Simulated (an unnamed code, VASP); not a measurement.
# CF (F-CC-F chair bilayer, AB) in two plane-wave programs, part 2 of 2

One calculation is typed for both programs; each brings its own data sets. How far apart do they land? The structure shown is the start of the unnamed-code relaxation below; VASP solves that cell, so the two are compared at the walk's first step.

VASP 6.6.1 and the unnamed code.

So far: The starting structure; the unnamed code: relaxation, PBE with D3(BJ).

## Step 3: VASP: single point, PBE with D3(BJ), start cell

Level of this step: PBE with D3(BJ); plane waves and PAW (F, C) (VASP).

The same cell, functional, mesh and smearing now go to VASP, with its own data sets.

Lines of VASP's logs that name or quote its potential files are left out.

INCAR reads:

```
SYSTEM = CF
PREC = Accurate
ENCUT = 520
EDIFF = 1E-06
NELM = 120
ISMEAR = -1
SIGMA = 0.05
LREAL = .FALSE.
ALGO = Normal
GGA = PE
IVDW = 12
NBANDS = 30
LORBIT = 11
LWAVE = .FALSE.
LCHARG = .FALSE.
ISIF = 2
LDIPOL = .TRUE.
IDIPOL = 3
DIPOL = 0.5 0.5 0.5
LVHAR = .TRUE.
LASPH = .TRUE.
GGA_COMPAT = .FALSE.
EFERMI = MIDGAP
NELMDL = -8
KPAR = 2
```

POSCAR reads:

```
CF
1.0
    2.5080000000      0.0000000000      0.0000000000
   -1.2540000000      2.1719920000      0.0000000000
    0.0000000000      0.0000000000     49.0333330000
F C
4 4
Direct
    0.6666665899      0.3333331799      0.4078857948
    0.3333331799      0.6666663597      0.4724677191
    0.0000000000      0.0000000000      0.5275323013
    0.6666665899      0.3333331799      0.5921142052
    0.6666665899      0.3333331799      0.4350102001
    0.3333331799      0.6666663597      0.4453433137
    0.0000000000      0.0000000000      0.5546567067
    0.6666665899      0.3333331799      0.5649897999
```

KPOINTS reads:

```
Automatic mesh
0
Gamma
18 18 1
0 0 0
```

PAW data sets: F and C (PBE family, release 64).

Command:

```
> mpirun -np 2 vasp_std
```

Numbers of over 12 decimals in the logs are rounded to 6 here.

The log of the run:

```text
[banner, memory and clock lines left out]
running    2 mpi-ranks, on    1 nodes
 distrk:  each k-point on    1 cores,    2 groups
 distr:  one band on    1 cores,    1 groups

 POSCAR found type information on POSCAR F C
 POSCAR found :  2 types and       8 ions
 LDA part: xc-table for (Slater+PW92), standard interpolation
 POSCAR, INCAR and KPOINTS ok, starting setup
 FFT: planning ... GRIDC
 FFT: planning ... GRID_SOFT
 FFT: planning ... GRID
 WAVECAR not read
 entering main loop
       N       E                     dE             d eps       ncg     rms          rms(c)
DAV:   1     0.423950969783E+03    0.42395E+03   -0.20485E+04  2572   0.119E+03
DAV:   2    -0.600546421649E+01   -0.42996E+03   -0.40206E+03  3140   0.301E+02
DAV:   3    -0.514062153323E+02   -0.45401E+02   -0.45243E+02  2940   0.112E+02
DAV:   4    -0.520124386300E+02   -0.60622E+00   -0.60466E+00  2880   0.149E+01
DAV:   5    -0.520233687069E+02   -0.10930E-01   -0.10902E-01  2884   0.187E+00
DAV:   6    -0.520236742397E+02   -0.30553E-03   -0.30525E-03  2844   0.304E-01
DAV:   7    -0.520236873709E+02   -0.13131E-04   -0.13121E-04  3016   0.544E-02
DAV:   8    -0.520236879086E+02   -0.53772E-06   -0.53738E-06  2718   0.997E-03    0.119E+01
DAV:   9    -0.502620827223E+02    0.17616E+01   -0.30170E+00  2586   0.126E+01    0.650E+00
DAV:  10    -0.499112348677E+02    0.35085E+00   -0.75471E-01  2816   0.608E+00    0.217E+00
DAV:  11    -0.499179671284E+02   -0.67323E-02   -0.15170E-01  3044   0.294E+00    0.574E-01
DAV:  12    -0.499162281450E+02    0.17390E-02   -0.19845E-02  2812   0.128E+00    0.240E-01
DAV:  13    -0.499162345070E+02   -0.63620E-05   -0.45778E-03  2820   0.458E-01    0.365E-02
DAV:  14    -0.499162545253E+02   -0.20018E-04   -0.12517E-04  2890   0.846E-02    0.165E-02
DAV:  15    -0.499163099020E+02   -0.55377E-04   -0.19218E-05  2796   0.305E-02    0.639E-03
DAV:  16    -0.499163340539E+02   -0.24152E-04   -0.19171E-06  2616   0.114E-02    0.205E-03
DAV:  17    -0.499163601184E+02   -0.26064E-04   -0.72680E-07  2198   0.854E-03    0.145E-03
DAV:  18    -0.499163750657E+02   -0.14947E-04   -0.23130E-07  2076   0.372E-03    0.874E-04
DAV:  19    -0.499163925270E+02   -0.17461E-04   -0.28563E-07  2108   0.237E-03    0.634E-04
DAV:  20    -0.499164012840E+02   -0.87570E-05   -0.30446E-07  2200   0.327E-03    0.482E-04
DAV:  21    -0.499164039664E+02   -0.26824E-05   -0.42902E-08  2076   0.139E-03    0.284E-04
DAV:  22    -0.499164052390E+02   -0.12726E-05   -0.11437E-08  1866   0.111E-03    0.179E-04
DAV:  23    -0.499164063405E+02   -0.11015E-05   -0.12237E-08  1960   0.612E-04    0.101E-04
DAV:  24    -0.499164072434E+02   -0.90292E-06   -0.18209E-08  2102   0.554E-04
   1 F= -.50613563E+02 E0= -.50613563E+02  d E =-.269184E-14
```

Parts of OUTCAR (step 3):

```text
ion  position               nearest neighbor table
   1  0.667  0.333  0.408-   5 1.33
   2  0.333  0.667  0.472-   6 1.33
   3  0.000  0.000  0.528-   7 1.33
   4  0.667  0.333  0.592-   8 1.33
   5  0.667  0.333  0.435-   1 1.33   6 1.53   6 1.53   6 1.53
   6  0.333  0.667  0.445-   2 1.33   5 1.53   5 1.53   5 1.53
   7  0.000  0.000  0.555-   3 1.33   8 1.53   8 1.53   8 1.53
   8  0.667  0.333  0.565-   4 1.33   7 1.53   7 1.53   7 1.53

  LATTYP: Found a hexagonal cell.
 ALAT       =     2.5080000000
 C/A-ratio  =    19.5507707337

 Subroutine GETGRP returns: Found 12 space group operations
 (whereof  6 operations were pure point group operations)

The static configuration has the point symmetry C_3v.
 The point group associated with its full space group is D_3d.

 Found     37 irreducible k-points:

   k-points           NKPTS =     37   k-points in BZ     NKDIM =     37   number of bands    NBANDS=     30

   dimension x,y,z NGX =    20 NGY =   20 NGZ =  378
   dimension x,y,z NGXF=    40 NGYF=   40 NGZF=  756

   ENCUT  =  520.0 eV  38.22 Ry    6.18 a.u.   4.66  4.66 91.17*2*pi/ulx,y,z

   NELECT =      44.0000    total number of electrons

 k-points in reciprocal lattice and weights: Automatic mesh
   0.00000000  0.00000000  0.00000000       0.003
   0.05555556  0.00000000  0.00000000       0.019
   0.11111111  0.00000000  0.00000000       0.019
   0.16666667 -0.00000000  0.00000000       0.019
   0.22222222 -0.00000000  0.00000000       0.019
   0.27777778 -0.00000000  0.00000000       0.019
   0.33333333 -0.00000000  0.00000000       0.019
   0.38888889 -0.00000000  0.00000000       0.019
   0.44444444 -0.00000000  0.00000000       0.019
[...]
0.33333333  0.27777778  0.00000000       0.037
   0.33333333  0.33333333  0.00000000       0.006

 dipolmoment           0.000000      0.000000      0.000011 electrons x Angstroem

 average (electrostatic) potential at core
       1 -85.0820       2 -85.0841       3 -85.0840       4 -85.0817       5 -60.8736
       6 -60.8727       7 -60.8726       8 -60.8735

 E-fermi :  -3.2459

 k-point     1 :       0.0000    0.0000    0.0000
  band No.  band energies     occupation
    ...
     18      -8.3045      2.00000
     19      -4.7960      2.00000
     20      -4.7960      2.00000
     21      -4.7897      2.00000
     22      -4.7897      2.00000
     23      -1.7020      0.00000
     24      -1.4019      0.00000
     25       2.2714      0.00000
     26       2.2849      0.00000
     27       2.4567      0.00000
    ...

 k-point     2 :       0.0556    0.0000    0.0000
  band No.  band energies     occupation
    ...
     18      -8.3179      2.00000
     19      -5.0400      2.00000
     20      -5.0333      2.00000
     21      -4.8872      2.00000
     22      -4.8803      2.00000
     23      -1.5075      0.00000
     24      -1.2067      0.00000
     25       2.3642      0.00000
     26       2.3797      0.00000
     27       2.5542      0.00000
    ...

 k-point     3 :       0.1111    0.0000    0.0000
  band No.  band energies     occupation
    ...
     18      -8.3594      2.00000
     19      -5.6420      2.00000
     20      -5.6362      2.00000
     21      -5.1208      2.00000
     22      -5.1122      2.00000
     23      -1.0540      0.00000
     24      -0.7636      0.00000
     25       2.6243      0.00000
     26       2.6429      0.00000
     27       2.8446      0.00000
    ...

 Edisp (eV)   -0.69716

  Total       7.49969     7.49969    12.17387    -0.00000     0.00000     0.00000
  in kB      44.98594    44.98596    73.02339    -0.00000     0.00000     0.00000
  external pressure =       54.33 kB  Pullay stress =        0.00 kB

  energy-cutoff  :      520.00
  volume of cell :      267.10
      direct lattice vectors                 reciprocal lattice vectors
     2.508000000  0.000000000  0.000000000     0.398724083  0.230203426  0.000000000
    -1.254000000  2.171992000  0.000000000     0.000000000  0.460406852  0.000000000
     0.000000000  0.000000000 49.033333000     0.000000000  0.000000000  0.020394290

 POSITION                                       TOTAL-FORCE (eV/Angst)
 -----------------------------------------------------------------------------------
      1.25400      0.72400     20.00000        -0.000000      0.000000     -2.214989
      0.00000      1.44799     23.16667        -0.000000     -0.000000      2.196416
      0.00000      0.00000     25.86667         0.000000      0.000000     -2.196416
      1.25400      0.72400     29.03333        -0.000000      0.000000      2.214989
      1.25400      0.72400     21.33000        -0.000000     -0.000000      1.582295
      0.00000      1.44799     21.83667        -0.000000     -0.000000     -1.568437
      0.00000      0.00000     27.19667         0.000000     -0.000000      1.568437
      1.25400      0.72400     27.70333         0.000000     -0.000000     -1.582295
 -----------------------------------------------------------------------------------
    total drift:                               -0.000000      0.002863      0.002846

  FREE ENERGIE OF THE ION-ELECTRON SYSTEM (eV)
  ---------------------------------------------------
  free  energy   TOTEN  =       -50.6135628890 eV

  energy  without entropy=      -50.6135628890  energy(sigma->0) =      -50.61356289

 vacuum level on the upper side and lower side of the slab         2.459         2.458

 total charge
# of ion       s       p       d       tot
------------------------------------------
    1        1.754   4.407   0.000   6.161
    2        1.754   4.407   0.000   6.162
    3        1.754   4.407   0.000   6.162
    4        1.754   4.407   0.000   6.161
    5        0.840   1.731   0.000   2.571
    6        0.840   1.731   0.000   2.571
    7        0.840   1.731   0.000   2.571
    8        0.840   1.731   0.000   2.571
--------------------------------------------------
tot         10.376  24.553   0.000  34.929

[... 3 further parts left out ...]
```

## Step 4: Differences

Known differences besides the potentials themselves: the unnamed code cuts the interaction across the vacuum, VASP repeats the sheet with a dipole correction (LDIPOL); the cutoff is 420 eV in the unnamed code and 520 eV in VASP. Total energies have different zeros and are not compared.

Forces (eV/Å; atoms numbered as in POSCAR):

```csv
atom,"unnamed code x, y, z","VASP x, y, z"
F1,"0.000, 0.000, -1.794","0.000, 0.000, -2.215"
F2,"0.000, 0.000, 1.777","0.000, 0.000, 2.196"
F3,"0.000, 0.000, -1.777","0.000, 0.000, -2.196"
F4,"0.000, 0.000, 1.794","0.000, 0.000, 2.215"
C5,"0.000, 0.000, 1.220","0.000, 0.000, 1.582"
C6,"0.000, 0.000, -1.207","0.000, 0.000, -1.568"
C7,"0.000, 0.000, 1.207","0.000, 0.000, 1.568"
C8,"0.000, 0.000, -1.220","0.000, 0.000, -1.582"
```

The forces differ by 226 meV/Å r.m.s., which is 20.5 % of the r.m.s. force of 1.107 eV/Å (both taken over all components). Where the cell holds vacuum, a pressure given here is an average over it and none of the material.

## Step 5: Results

```yaml
r_m_s_force_difference_single_point_pbe_with_d3_bj_start_cell: 20 % of the r.m.s. force
```

What this shows: The r.m.s. force difference is 20 % of the r.m.s. force (single point, PBE with D3(BJ), start cell), beyond the 3 % picked in this series as the mark of a large difference. What causes the difference of the single point, PBE with D3(BJ), start cell pair stays open here. How closely two codes agree says nothing of how well the functional describes the real material.

[Lines on the potential files, build, host, timing and source positions are cut from VASP's logs without a mark.]

[Logs are printed without paths, hosts, clocks, repeated set-up lines and the standing remarks that a program may print on its own settings, such as how far it seeks lower states.]

[Hosts, paths, dates, database ids (printed as entryN), source tags and the programs' standing remarks are cut or masked in the printed files.]

[VASP runs that did not converge can be left out without a line of their own.]
